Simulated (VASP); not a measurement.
# Si (P1) in VASP: a series of runs, part 2 of 2

VASP 6.6.1. The steps go on from the part before.

## (3) Single point, PBE

INCAR reads:

```
PREC = Accurate
ENCUT = 520
EDIFF = 1E-7
ISMEAR = -1
SIGMA = 0.17
LREAL = Auto
LASPH = True
NELM = 80
ALGO = Normal
ISIF = 2
LWAVE = False
LCHARG = True
GGA = PE
LELF = True
LVHAR = True
NBANDS = 46
```

KPOINTS reads:

```
Automatic mesh
0
Gamma
  2 2 2
```

POSCAR reads:

```
Si
1.0
    0.0000000000      5.6889540000      5.6889540000
    5.6889540000      0.0000000000      5.6889540000
    5.6889540000      5.6889540000      0.0000000000
Si
16
Direct
   -0.0404028579      0.0520921772      0.0023114970
    0.1118043844      0.1202769437      0.1647490910
   -0.0456147123      0.0019159937      0.5085117580
    0.0687121042      0.1387777085      0.6556214025
   -0.0214099112      0.5174940771      0.0058886045
    0.1129469495      0.6004003548      0.1667705522
   -0.0180173719      0.5001798222      0.5200956098
    0.0994734709      0.6394321346      0.6234889577
    0.4758256087      0.0037528867      0.0120145109
    0.5892998959      0.1549493984      0.1252075513
    0.4452663882     -0.0072948384      0.5156132393
    0.5902139479      0.0830732680      0.6449164469
    0.4857571357      0.5218621912     -0.0045790492
    0.6225924836      0.6213444510      0.1153287582
    0.4947306658      0.4761859562      0.5106386868
    0.6080291737      0.6303882928      0.6025800173
```

Potentials or basis: VASP PAW PBE potentials, release 64 (Si).

Launch:

```bash
$ cat potpaw_PBE.64/Si/POTCAR > POTCAR
$ mpirun -np 1 vasp_std > vasp.out
```

Run time: 3.3 min. Hardware: 1 thread of Intel Xeon Platinum 8375C at 2.90GHz (Ice Lake), shared host; peak memory 0.47 GiB.

It converged, with:

| Item | Value |
| --- | --- |
| Free energy | -82.3167 eV |
| Pressure | -6.9 GPa |
| Largest force | 2.534 eV/Å |
| Band gap on the k mesh | 0.13 eV |

Forces in eV/Å, atoms in the order of the input:
```
Si   0.282  1.717 -1.311
Si  -0.687 -2.313  0.776
Si   1.020  1.140 -0.201
Si  -1.392 -0.381  0.158
Si  -0.598  0.987  0.186
Si  -0.313 -1.656  1.364
Si   0.278 -0.538 -0.469
Si  -0.150  1.416  0.079
Si  -0.367  0.550 -0.028
Si  -0.167  0.492 -0.448
Si  -0.135 -0.476  0.811
Si   1.000 -0.439  0.901
Si  -0.548 -0.793 -0.635
Si   1.532  0.402 -0.326
Si  -0.484 -1.165 -0.427
Si   0.726  1.055 -0.429
```

Stress tensor (GPa, compression positive):
```
-6.94  0.37 -0.54
 0.37 -6.96 -0.13
-0.54 -0.13 -6.86
```

Levels at points of the mesh, in eV from the valence-band top:
```tsv
k point	band 29	band 30	band 31	band 32	band 33	band 34	band 35	band 36
(0.00, 0.00, 0.00)	-0.94	-0.46	-0.31	0.00	0.13	0.31	0.37	0.54
(0.50, 0.00, 0.00)	-1.30	-1.25	-0.69	-0.29	0.75	0.84	0.98	1.09
(0.00, 0.50, 0.00)	-1.31	-1.17	-0.93	-0.75	0.63	0.74	0.91	1.09
(0.00, 0.00, 0.50)	-1.28	-1.10	-1.02	-0.27	0.80	0.93	0.97	1.07
(0.50, 0.50, 0.50)	-1.11	-1.05	-0.78	-0.53	0.65	0.74	1.04	1.17
(0.50, 0.50, 0.00)	-1.68	-1.44	-1.33	-0.96	0.70	0.77	1.64	1.72
(0.00, 0.50, 0.50)	-1.69	-1.46	-1.29	-1.09	0.79	0.81	1.68	1.74
(0.50, 0.00, 0.50)	-1.75	-1.51	-1.34	-0.86	0.70	0.85	1.55	1.69
```

Caveat: the k points lie up to 0.48 Å⁻¹ apart; forces of over 1 eV/Å act on the atoms, so gaps and moduli don't describe the material at rest.

## (4) Single point, PBE

INCAR reads:

```
  PREC = Accurate
  ENCUT = 520
  EDIFF = 1E-6
  ISMEAR = -1
  SIGMA = 0.17
  LREAL = Auto
  LASPH = T
  NELM = 80
  ALGO = Normal
  ISIF = 2
  LWAVE = F
  LCHARG = T
  GGA = PE
  LELF = T
  LVHAR = T
  NBANDS = 46
```

KPOINTS reads:

```
regular mesh
0
Gamma
  2 2 2
```

POSCAR reads:

```
Si
1.0
    0.0000000000      5.6889540000      5.6889540000
    5.6889540000      0.0000000000      5.6889540000
    5.6889540000      5.6889540000      0.0000000000
Si
16
Direct
    0.0207771059     -0.0357007633      0.0359820100
    0.1545275283      0.0852529305      0.1426624297
   -0.0115750628     -0.0209968300      0.5106474758
    0.1026199192      0.1196353495      0.6188132300
   -0.0046581498      0.4952404256     -0.0265778208
    0.1161109758      0.5956367374      0.1413001406
   -0.0446655044      0.5030626017      0.4684868255
    0.1200747976      0.6013407737      0.6249655033
    0.5224686296     -0.0404995365      0.0435932511
    0.6404516542      0.1306215519      0.1438401506
    0.4850628077      0.0549485898      0.4914435940
    0.6147966744      0.1337064775      0.6635402571
    0.5147167652      0.4977540687      0.0010546754
    0.6197624379      0.5954873251      0.1520666189
    0.4592408376      0.5054883552      0.5328396046
    0.6251588605      0.6300631012      0.6126609567
```

Potentials or basis: VASP PAW PBE potentials, release 64 (Si).

Launch:

```bash
$ cat potpaw_PBE.64/Si/POTCAR > POTCAR
$ mpirun -np 1 vasp_std > vasp.out
```

OUTCAR:

```text
PREC = Accurate
   ENCUT = 520
   EDIFF = 1E-6
   ISMEAR = -1
   LREAL = Auto
   LASPH = T
   NELM = 80
   ISIF = 2
   GGA = PE

 ion  position               nearest neighbor table
   1  0.021  0.964  0.036-   2 2.38   6 2.44  10 2.51   4 2.77
   2  0.155  0.085  0.143-   1 2.38   9 2.42   3 2.44   5 2.72
   3  0.988  0.979  0.511-   4 2.39   2 2.44   8 2.48  12 2.49
   4  0.103  0.120  0.619-   3 2.39   7 2.54  11 2.56   1 2.77
   5  0.995  0.495  0.973-   8 2.29  14 2.50   6 2.57   2 2.72
   6  0.116  0.596  0.141-   7 2.18   1 2.44   5 2.57  13 2.63
[... 8 lines left out ...]
  15  0.459  0.505  0.533-   8 2.24  16 2.46  12 2.46  14 2.52
[... 586 lines left out ...]
  Total      -13.6248926    -16.5233945    -13.7488676      0.7003053      0.1619501     -4.3391159
  in kB      -59.2811210    -71.8923356    -59.8205291      3.0469880      0.7046353    -18.8792428
  external PRESSURE =     -63.6646619 kB  Pullay stress =       0.0000000 kB

 VOLUME and BASIS-vectors are now :
 -----------------------------------------------------------------------------
  energy-cutoff  :      520.00
  volume of cell :      368.24
      direct lattice vectors                 reciprocal lattice vectors
     0.000000000  5.688954000  5.688954000    -0.087889619  0.087889619  0.087889619
     5.688954000  0.000000000  5.688954000     0.087889619 -0.087889619  0.087889619
     5.688954000  5.688954000  0.000000000     0.087889619  0.087889619 -0.087889619

 POSITION                                       TOTAL-FORCE (eV/Angst)
 -----------------------------------------------------------------------------------
      5.69055      0.32290      5.60405        -0.431774     -1.497180      0.059121
      1.29660      1.69070      1.36410         0.679541     -0.784572      0.302023
      8.47455      8.52815     11.19261         0.086361      0.064975      0.200336
      4.20100      4.10420      1.26440         0.642353      1.080904      0.543355
      8.35515     11.20021      8.47985         0.913983      2.184815     -1.177759
      4.19240      1.46440      4.04910        -1.931002     -1.498916      2.147489
[... 8 lines left out ...]
      5.90700      5.64390      5.48830        -1.480103      1.421999      1.479070
      7.06980      7.04190      7.14090         2.568618     -1.512227     -0.952645
 -----------------------------------------------------------------------------------
    total drift:                                0.002930     -0.000691      0.001540

  FREE ENERGIE OF THE ION-ELECTRON SYSTEM (eV)
  ---------------------------------------------------
  free  energy   TOTEN  =       -81.3716878746 eV

  energy  without entropy=      -81.1194435192  energy(sigma->0) =      -81.24556570
```

stdout:

```text
POSCAR found type information on POSCAR Si
 POSCAR found :  1 types and      16 ions
 scaLAPACK will be used
 LDA part: xc-table for (Slater+PW92), standard interpolation
 POSCAR, INCAR and KPOINTS ok, starting setup
 FFT: planning ... GRIDC
 FFT: planning ... GRID_SOFT
 FFT: planning ... GRID
 WAVECAR not read
 entering main loop
```

It took 3.1 min on 1 thread of Intel Xeon Platinum 8375C at 2.90GHz (Ice Lake), shared host; peak memory 0.47 GiB.

What came out:

| Item | Value |
| --- | --- |
| Free energy | -81.3717 eV |
| Pressure | -6.4 GPa |
| Largest force | 3.634 eV/Å |
| Band gap on the k mesh | 0.24 eV |

Forces in eV/Å, atoms in the order of the input:
```
Si  -0.432 -1.497  0.059
Si   0.680 -0.785  0.302
Si   0.086  0.065  0.200
Si   0.642  1.081  0.543
Si   0.914  2.185 -1.178
Si  -1.931 -1.499  2.147
Si   0.069  3.621 -0.305
Si   0.362 -2.345 -0.660
Si   0.444 -0.667  0.792
Si  -1.197 -0.157  0.060
Si   0.160  1.002 -1.659
Si  -0.739 -0.349 -0.614
Si  -0.371 -0.999 -0.857
Si   0.226  0.435  0.642
Si  -1.480  1.422  1.479
Si   2.569 -1.512 -0.953
```

Stress tensor (GPa, compression positive):
```
-5.93  0.30 -1.89
 0.30 -7.19  0.07
-1.89  0.07 -5.98
```

Caveat: the k points lie up to 0.48 Å⁻¹ apart; forces of over 1 eV/Å act on the atoms, so gaps and moduli don't describe the material at rest.

## (5) Overview

| cell | gap on the mesh (eV) | pressure (GPa) | largest force (eV/Å) |
| --- | --- | --- | --- |
| as given, atomic positions A | 0.29 | -7.4 | 2.12 |
| as given, atomic positions B | 0.13 | -6.9 | 2.53 |
| as given, atomic positions C | 0.24 | -6.4 | 3.63 |

Alike in all rows: task single point; level PBE; potentials or basis VASP PAW PBE potentials, release 64 (Si); no spin polarisation; k mesh 2 × 2 × 2; cutoff (eV) 520; smearing fermi-dirac 0.17 eV.

Caveats: all runs use coarse meshes; forces of over 1 eV/Å act on the atoms, so gaps and moduli don't describe the material at rest.

Total energies depend on the potentials used, so only differences within one code and one set of settings carry meaning.
